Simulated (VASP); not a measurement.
**Cd2CuO3: relaxation of cell and atoms with PBE**

The system is Cd2CuO3.

```
CELL_PARAMETERS angstrom
4.50384 0.00000 0.00000
-2.25192 3.90044 0.00000
0.00000 0.00000 4.79523
ATOMIC_POSITIONS crystal
Cd 0.33333 0.66667 0.50000
Cd 0.66667 0.33333 0.50000
Cu 0.00000 0.00000 0.50000
O 0.33333 0.66667 0.00000
O 0.66667 0.33333 0.00000
O 0.00000 0.00000 0.00000
```

The cell was built by a generator and needn't be a form met in nature.

```
Program                : VASP 6.6.1
Task                   : relaxation of cell and atoms
Functional             : PBE
Potentials or basis    : VASP PAW PBE potentials, release 64 (Cd, Cu, O)
Cutoff                 : 520 eV
k mesh                 : 4 × 4 × 3
Occupations            : gaussian, width 0.15 eV
Spin                   : no spin polarisation
Further INCAR settings : PREC = Normal; ALGO = Fast; EDIFF = 0.0001; IBRION = 2; EDIFFG = -0.08; NSW = 24; ISIF = 3
```

```json
{
  "Relaxed volume": "16.30 Å³/atom",
  "Relaxed cell": "a = 5.430 Å, b = 5.430 Å, c = 3.829 Å, α = 90.00°, β = 90.00°, γ = 120.00°",
  "Space group after relaxing (to 0.05 Å)": "P6/mmm (No. 191)",
  "Energy gained by relaxing": "843.8 meV/atom",
  "Ionic steps": "11",
  "Pressure after relaxing": "0.0 GPa",
  "Band gap on the k mesh": "none (metal or under the smearing width)"
}
```

Stress tensor (GPa, compression positive):
```
 0.10  0.00  0.00
 0.00  0.10  0.00
 0.00  0.00 -0.15
```

The path:
```tsv
step	energy change (eV)	largest force (eV/Å)	pressure (GPa)	volume (Å³)
1	0.0000	0.0000	7.26	84.24
2	-3.0646	0.0000	-6.57	91.19
3	17.5428	0.0000	112.15	99.19
4	-3.8058	0.0000	-5.84	92.89
5	-4.6135	0.0000	8.77	98.11
6	-4.9406	0.0000	-2.35	95.98
7	-5.0526	0.0000	-0.50	96.69
8	-5.0611	0.0000	0.97	96.92
9	-5.0556	0.0000	1.35	97.07
10	-5.0240	0.0000	-3.23	99.47
11	-5.0628	0.0000	0.02	97.79
```

Final structure:
```xyz
6
Lattice="5.4304 0.0000 0.0000 -2.7152 4.7028 0.0000 0.0000 0.0000 3.8292" Properties=species:S:1:pos:R:3 pbc="T T T"
Cd    0.0000    3.1352    1.9146
Cd    2.7152    1.5676    1.9146
Cu    0.0000    0.0000    1.9146
O     0.0000    3.1352    0.0000
O     2.7152    1.5676    0.0000
O     0.0000    0.0000    0.0000
```

Levels at points of the mesh, in eV from the Fermi level:
```
           k point  band 25  band 26  band 27  band 28  band 29  band 30
(0.00, 0.00, 0.00)    -1.76    -0.54    -0.54    -0.37     5.30     5.30
(0.50, 0.00, 0.00)    -0.96    -0.92    -0.91     0.97     1.25     3.68
```

Wall time 2 min on 1 thread of Intel(R) Xeon(R) Platinum 8488C (Sapphire Rapids) (shared host), peak memory 0.16 GiB.

Caveat: the k mesh is coarse (spacing up to 0.44 Å⁻¹), so the values aren't converged; the volume moved by over 15 % at a fixed basis, so the end points are rough; an odd number of electrons without spin polarisation forces a metal; a magnetic or distorted state may lie lower; the run has no spin polarisation; semilocal functionals often make such compounds metallic where correlation or magnetic order opens a gap, which also shifts bond lengths; the relaxation stopped at a loose force limit of 0.08 eV/Å, so its end isn't a converged minimum. With open d or f shells a metallic result of PBE can be an artefact of self-interaction; +U or a hybrid may open a gap.
